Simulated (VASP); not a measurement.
# ReS2 in VASP: a series of runs, part 2 of 2

VASP 6.6.1.

**3. Single point, r2SCAN+rVV10**

The input, POSCAR:

```
ReS2
1.0
    6.3606915776     -0.0005175226      0.0000000000
    3.1231226447      5.6609214332      0.0000000000
    0.0000000000      0.0000000000     23.0000000000
Re S
8 16
Direct
    0.1312828998      0.1863932038      0.3624307499
    0.2546113645      0.5622931940      0.3668290918
    0.7044516741      0.1609906342      0.3640162538
    0.6814589311      0.5874703889      0.3651805462
    0.9454895840      0.5695013252      0.6344752560
    1.0688180487      0.9454013155      0.6388735979
    1.5186420173      0.5443241303      0.6361238016
    1.4956492744      0.9708038851      0.6372880940
    0.8760805467      0.7784969203      0.3129829685
    0.3400310174      0.8073806983      0.3057626404
    0.0458363432      0.9414679395      0.4236045851
    0.0106355682      0.4774582724      0.4324303218
    0.5096898241      0.9702692390      0.4162926175
    0.8391107244      0.3143529343      0.2888938738
    0.5473336913      0.4331164821      0.4402255074
    0.3752989717      0.2712327719      0.2967167864
    1.6904111244      1.1615252802      0.5850117303
    1.1542646053      1.1903265797      0.5776997627
    0.8600699311      1.3244138209      0.6955417074
    0.8248019768      0.8605617473      0.7045875615
    1.3240204018      1.3532975990      0.6883213793
    1.6527672572      0.6986780371      0.5610788404
    1.3609902241      0.8174415849      0.7124104740
    1.1894653802      0.6543362469      0.5688740260
```

The input, INCAR.step1:

```
SYSTEM = ReS2
PREC     = Accurate       ! precision mode
ENCUT    = 520            ! plane-wave cutoff, eV
ISMEAR   = 0              ! smearing method
SIGMA    = 0.01           ! smearing width, eV
LREAL    = Auto         
LASPH    = .TRUE.         ! aspherical terms in the spheres
NELM     = 60             ! most SCF steps
NBANDS   = 94             ! bands
GGA      = PE             ! functional
ALGO     = Normal         ! electronic algorithm
EDIFF    = 1E-4           ! SCF threshold, eV
LWAVE    = .TRUE.         ! write WAVECAR
LCHARG   = .FALSE.        ! write CHGCAR
LUSENCCL = .FALSE.
```

The input, INCAR.step2:

```
SYSTEM = ReS2
PREC     = Accurate       ! precision mode
ENCUT    = 520            ! plane-wave cutoff, eV
EDIFF    = 1E-7           ! SCF threshold, eV
ISMEAR   = 0              ! smearing method
SIGMA    = 0.01           ! smearing width, eV
LREAL    = Auto         
LASPH    = .TRUE.         ! aspherical terms in the spheres
NELM     = 60             ! most SCF steps
ALGO     = Normal         ! electronic algorithm
ISIF     = 2              ! what is computed and relaxed
LWAVE    = .FALSE.        ! write WAVECAR
LCHARG   = .FALSE.        ! write CHGCAR
METAGGA  = R2SCAN         ! meta-GGA
LMIXTAU  = .TRUE.       
LUSE_VDW = .TRUE.       
IVDW_NL  = 2            
BPARAM   = 11.95        
CPARAM   = 0.0093       
NBANDS   = 94             ! bands
ISTART   = 1            
LUSENCCL = .FALSE.
```

The input, KPOINTS:

```
Automatic mesh
0
G
  4 4 1
  0 0 0
```

Potentials or basis: VASP PAW PBE potentials, release 64 (Re, S).

Command:

```
cat potpaw_PBE.64/Re/POTCAR potpaw_PBE.64/S/POTCAR > POTCAR
cp INCAR.step1 INCAR
mpirun -np 1 vasp_std > vasp.out
cp INCAR.step2 INCAR
mpirun -np 1 vasp_std > vasp.out
```

OUTCAR:

```text
SYSTEM = ReS2
   PREC = Accurate
   ENCUT = 520
   EDIFF = 1E-7
   ISMEAR = 0
   LREAL = Auto
   LASPH = .TRUE.
   NELM = 60
   ISIF = 2
   METAGGA = R2SCAN
   IVDW_NL = 2
   BPARAM = 11.95
   ISTART = 1

 ion  position               nearest neighbor table
   1  0.131  0.186  0.362-  12 2.31  14 2.35  11 2.37  16 2.41  13 2.46  10 2.51   4 2.78   3 2.80
                             2 2.89
   2  0.255  0.562  0.367-  16 2.31  15 2.35  10 2.37  12 2.41   9 2.46  11 2.52   3 2.78   4 2.80
                             1 2.89
   3  0.704  0.161  0.364-  15 2.34  14 2.35  11 2.37  16 2.42  13 2.44   9 2.47   4 2.69   2 2.78
                             1 2.80
   4  0.681  0.587  0.365-  14 2.34  15 2.35  10 2.37  12 2.42   9 2.44  13 2.47   3 2.69   1 2.78
                             2 2.80
   5  0.945  0.570  0.634-  20 2.31  22 2.35  19 2.37  24 2.41  21 2.46  18 2.52   8 2.78   7 2.80
                             6 2.89
   6  0.069  0.945  0.639-  24 2.31  23 2.35  18 2.37  20 2.41  17 2.46  19 2.51   7 2.78   8 2.80
                             5 2.89
   7  0.519  0.544  0.636-  23 2.34  22 2.35  19 2.37  24 2.42  21 2.44  17 2.47   8 2.69   6 2.78
                             5 2.80
   8  0.496  0.971  0.637-  22 2.34  23 2.35  18 2.37  20 2.42  17 2.44  21 2.47   7 2.69   5 2.78
                             6 2.80
   9  0.876  0.778  0.313-   4 2.44   2 2.46   3 2.47
  10  0.340  0.807  0.306-   2 2.37   4 2.37   1 2.51
  11  0.046  0.941  0.424-   1 2.37   3 2.37   2 2.52
  12  0.011  0.477  0.432-   1 2.31   2 2.41   4 2.42
  13  0.510  0.970  0.416-   3 2.44   1 2.46   4 2.47
  14  0.839  0.314  0.289-   4 2.34   1 2.35   3 2.35
[... 8 lines left out ...]
  23  0.361  0.817  0.712-   7 2.34   6 2.35   8 2.35
  24  0.189  0.654  0.569-   6 2.31   5 2.41   7 2.42

  LATTYP: Found a simple monoclinic cell.
 ALAT       =     6.3606915987
 B/A-ratio  =     3.6159589949
 C/A-ratio  =     1.0164439146
 COS(beta)  =    -0.4829889842

  Lattice vectors:

 A1 = (   6.3606915776,  -0.0005175226,   0.0000000000)
 A2 = (   0.0000000000,   0.0000000000,  23.0000000000)
 A3 = (  -3.1231226447,  -5.6609214332,   0.0000000000)

Analysis of symmetry for initial positions (statically):
[... 185 lines left out ...]
   BPARAM     =11.9500
   IVDW    =     0    specifies the selected vdW correction
   LEPSILON=     F    determine dielectric tensor
   LRPA    =     F    only Hartree local field effects (RPA)
 non-spin polarized calculation
 Gauss-broadening in eV      SIGMA  =   0.01
  energy-cutoff  :      520.00
  volume of cell :      828.21
 maximum number of plane-waves:     22336
   NGX = 23   NGY = 25   NGZ = 85

 number of electron     152.0000002 magnetization

 Free energy of the ion-electron system (eV)
  ---------------------------------------------------
  ext. energy  EPLUGINS =         0.00000000
  ---------------------------------------------------
  free energy    TOTEN  =      -559.34900664 eV

  energy without entropy =     -559.34900664  energy(sigma->0) =     -559.34900664

 E-fermi :  -0.0401     XC(G=0):  -6.3260

 val. band max:       -0.1446106651   @ k =   0.0000   0.0000   0.0000
 cond. band min:       1.3602777391   @ k =   0.0000   0.0000   0.0000
 fundamental gap:      1.5048884042
 Fermi energy:        -0.0400759715

 k-point     1 :       0.0000    0.0000    0.0000
  band No.  band energies     occupation
      1     -15.6774      2.00000
      2     -15.6038      2.00000
      3     -14.2612      2.00000
      4     -14.1490      2.00000
      5     -13.8124      2.00000
      6     -13.7852      2.00000
[... 899 lines left out ...]
     87       2.5480      0.00000
     88       2.5781      0.00000
 [bands above 88 left out]

------------------------ aborting loop because EDIFF is reached ----------------------------------------

  FORCE on cell =-STRESS in cart. coord.  units (eV):
  Direction    XX          YY          ZZ          XY          YZ          ZX
  --------------------------------------------------------------------------------------
  -------------------------------------------------------------------------------------
  Total        2.6453369      2.6342837      2.0512718     -0.0283811     -0.0786980     -0.0103143
  in kB        5.1174402      5.0960576      3.9682133     -0.0549036     -0.1522423     -0.0199532
  external PRESSURE =       4.7272370 kB  Pullay stress =       0.0000000 kB

 VOLUME and BASIS-vectors are now :
 -----------------------------------------------------------------------------
  energy-cutoff  :      520.00
  volume of cell :      828.21
      direct lattice vectors                 reciprocal lattice vectors
     6.360691578 -0.000517523  0.000000000     0.157208552 -0.086731744  0.000000000
     3.123122645  5.660921433  0.000000000     0.000014372  0.176641758 -0.000000000
     0.000000000  0.000000000 23.000000000    -0.000000000  0.000000000  0.043478261

 POSITION                                       TOTAL-FORCE (eV/Angst)
 -----------------------------------------------------------------------------------
      1.41718      1.05509      8.33591         0.036345     -0.038001     -0.036452
      3.37561      3.18297      8.43707        -0.035043      0.037929      0.029597
      4.98359      0.91099      8.37237        -0.024190     -0.065333     -0.016334
      6.16929      3.32527      8.39915         0.025465      0.061244      0.016053
      7.79259      3.22341     14.59293         0.035043     -0.037929     -0.029597
      3.39033      5.35181     14.69409        -0.036345      0.038001      0.036452
[... 16 lines left out ...]
      4.84912      4.62729     16.38544        -0.003822      0.001648      0.159437
      3.24870      3.70405     13.08410        -0.002208     -0.039530     -0.127491
 -----------------------------------------------------------------------------------
    total drift:                               -0.000052     -0.000048      0.000207

  FREE ENERGIE OF THE ION-ELECTRON SYSTEM (eV)
  ---------------------------------------------------
  free  energy   TOTEN  =      -559.3490066429 eV

  energy  without entropy=     -559.3490066429  energy(sigma->0) =     -559.34900664
```

OUTCAR.step1:

```text
SYSTEM = ReS2
   PREC = Accurate
   ENCUT = 520
   ISMEAR = 0
   LREAL = Auto
   LASPH = .TRUE.
   NELM = 60
   GGA = PE
[... 1197 lines left out ...]
      3.39033      5.35181     14.69409        -0.158974      0.138380      0.115643
[... 16 lines left out ...]
      4.84912      4.62729     16.38544         0.018574     -0.020484      0.439109
      3.24870      3.70405     13.08410         0.011909     -0.133151     -0.287294
 -----------------------------------------------------------------------------------
    total drift:                                0.000005     -0.000001      0.000024

  FREE ENERGIE OF THE ION-ELECTRON SYSTEM (eV)
  ---------------------------------------------------
  free  energy   TOTEN  =      -178.7495670740 eV

  energy  without entropy=     -178.7495670740  energy(sigma->0) =     -178.74956707
```

Run time: 17 min. Hardware: 1 × NVIDIA H100 80GB with 1 thread of AMD EPYC 7R13 (Zen 3), shared host; peak memory 2 GiB.

Results:

```
Free energy            : -559.3490 eV
Largest force          : 0.174 eV/Å
Band gap on the k mesh : 1.50 eV
```

Forces on the atoms (eV/Å):
```
Re   0.036 -0.038 -0.036
Re  -0.035  0.038  0.030
Re  -0.024 -0.065 -0.016
Re   0.025  0.061  0.016
Re   0.035 -0.038 -0.030
Re  -0.036  0.038  0.036
Re  -0.025 -0.061 -0.016
Re   0.024  0.065  0.016
S    0.006  0.013 -0.049
S   -0.003  0.057 -0.077
S    0.003 -0.059  0.080
S    0.002  0.040  0.127
S   -0.005 -0.014  0.054
S    0.004 -0.002 -0.159
S   -0.005  0.005  0.174
S   -0.003 -0.039 -0.116
S    0.005  0.014 -0.054
S   -0.003  0.059 -0.080
S    0.003 -0.057  0.077
S    0.003  0.039  0.116
S   -0.006 -0.013  0.049
S    0.005 -0.005 -0.174
S   -0.004  0.002  0.159
S   -0.002 -0.040 -0.127
```

Caveat: the PAW data sets were made with another functional, which shifts forces and pressure a little; spin-orbit coupling is left out, which moves the levels of the heavy elements.

**4. Single point, r2SCAN+rVV10**

The input, POSCAR:

```
ReS2
1.0
    6.3606915776     -0.0005175226      0.0000000000
    3.1231226447      5.6609214332      0.0000000000
    0.0000000000      0.0000000000     23.0000000000
Re S
8 16
Direct
    0.1312828998      0.1863932038      0.3624307499
    0.2546113645      0.5622931940      0.3668290918
    0.7044516741      0.1609906342      0.3640162538
    0.6814589311      0.5874703889      0.3651805462
    0.9454895840      0.5695013252      0.6318665604
    1.0688180487      0.9454013155      0.6362649023
    1.5186420173      0.5443241303      0.6335151060
    1.4956492744      0.9708038851      0.6346793984
    0.8760805467      0.7784969203      0.3129829685
    0.3400310174      0.8073806983      0.3057626404
    0.0458363432      0.9414679395      0.4236045851
    0.0106355682      0.4774582724      0.4324303218
    0.5096898241      0.9702692390      0.4162926175
    0.8391107244      0.3143529343      0.2888938738
    0.5473336913      0.4331164821      0.4402255074
    0.3752989717      0.2712327719      0.2967167864
    1.6904111244      1.1615252802      0.5824030347
    1.1542646053      1.1903265797      0.5750910671
    0.8600699311      1.3244138209      0.6929330118
    0.8248019768      0.8605617473      0.7019788658
    1.3240204018      1.3532975990      0.6857126836
    1.6527672572      0.6986780371      0.5584701447
    1.3609902241      0.8174415849      0.7098017784
    1.1894653802      0.6543362469      0.5662653304
```

The input, INCAR.step1:

```
PREC = Accurate ; ENCUT = 520
ISMEAR = 0 ; SIGMA = 0.01
LREAL = Auto ; LASPH = True
NELM = 100 ; NBANDS = 94
GGA = PE ; ALGO = Normal
EDIFF = 1E-4 ; LWAVE = True
LCHARG = False ; LUSENCCL = False
```

The input, INCAR.step2:

```
PREC = Accurate ; ENCUT = 520
EDIFF = 1E-7 ; ISMEAR = 0
SIGMA = 0.01 ; LREAL = Auto
LASPH = True ; NELM = 100
ALGO = Normal ; ISIF = 2
LWAVE = False ; LCHARG = False
METAGGA = R2SCAN ; LMIXTAU = True
LUSE_VDW = True ; IVDW_NL = 2
BPARAM = 11.95 ; CPARAM = 0.0093
NBANDS = 94 ; ISTART = 1
LUSENCCL = False
```

The input, KPOINTS:

```
regular mesh
0
Gamma
  4 4 1
```

Command:

```
cat potpaw_PBE.64/Re/POTCAR potpaw_PBE.64/S/POTCAR > POTCAR
cp INCAR.step1 INCAR
mpirun -np 1 vasp_std > vasp.out
cp INCAR.step2 INCAR
mpirun -np 1 vasp_std > vasp.out
```

Wall time 16 min (1 × NVIDIA H100 80GB with 1 thread of AMD EPYC 7R13 (Zen 3), shared host); peak memory 2.1 GiB.

Results (log left out):

```yaml
Free_energy: -559.3484 eV
Largest_force: 0.160 eV/Å
Band_gap_on_the_k_mesh: 1.49 eV
```

Forces on the atoms (eV/Å):
```
Re   0.038 -0.040 -0.036
Re  -0.035  0.041  0.027
Re  -0.024 -0.065 -0.017
Re   0.027  0.066  0.014
Re   0.035 -0.041 -0.027
Re  -0.038  0.040  0.036
Re  -0.027 -0.066 -0.014
Re   0.024  0.065  0.017
S    0.005  0.014 -0.049
S   -0.003  0.057 -0.075
S    0.005 -0.057  0.069
S    0.004  0.040  0.104
S   -0.006 -0.010  0.044
S    0.004 -0.002 -0.160
S   -0.004 -0.002  0.146
S   -0.002 -0.040 -0.116
S    0.006  0.010 -0.044
S   -0.005  0.057 -0.069
S    0.003 -0.057  0.075
S    0.002  0.040  0.116
S   -0.005 -0.014  0.049
S    0.004  0.002 -0.146
S   -0.004  0.002  0.160
S   -0.004 -0.040 -0.104
```

Levels at points of the mesh, in eV from the valence-band top:
| k point | band 73 | band 74 | band 75 | band 76 | band 77 | band 78 | band 79 | band 80 |
| --- | --- | --- | --- | --- | --- | --- | --- | --- |
| (0.00, 0.00, 0.00) | -0.39 | -0.25 | -0.06 | 0.00 | 1.49 | 1.57 | 2.17 | 2.18 |
| (0.50, 0.00, 0.00) | -0.54 | -0.43 | -0.43 | -0.32 | 1.76 | 1.88 | 2.12 | 2.14 |
| (0.00, 0.50, 0.00) | -0.40 | -0.28 | -0.16 | -0.12 | 1.83 | 1.89 | 2.05 | 2.14 |
| (0.50, 0.50, 0.00) | -0.55 | -0.45 | -0.36 | -0.35 | 1.81 | 1.85 | 1.99 | 1.99 |

Caveat: the PAW data sets were made with another functional, which shifts forces and pressure a little; spin-orbit coupling is left out, which moves the levels of the heavy elements.

**5. Summary**

| cell | gap on the mesh (eV) | largest force (eV/Å) |
| --- | --- | --- |
| as given, atomic positions A | 1.50 | 0.16 |
| as given, atomic positions B | 1.50 | 0.17 |
| as given, atomic positions C | 1.49 | 0.16 |

Alike in all rows: task single point; level r2SCAN+rVV10; potentials or basis VASP PAW PBE potentials, release 64 (Re, S); no spin polarisation; k mesh 4 × 4 × 1; cutoff (eV) 520; smearing gaussian 0.01 eV.

Caveats: the PAW data sets were made with another functional, which shifts forces and pressure a little; spin-orbit coupling is left out, which moves the levels of the heavy elements.

Total energies depend on the potentials used, so only differences within one code and one set of settings carry meaning.
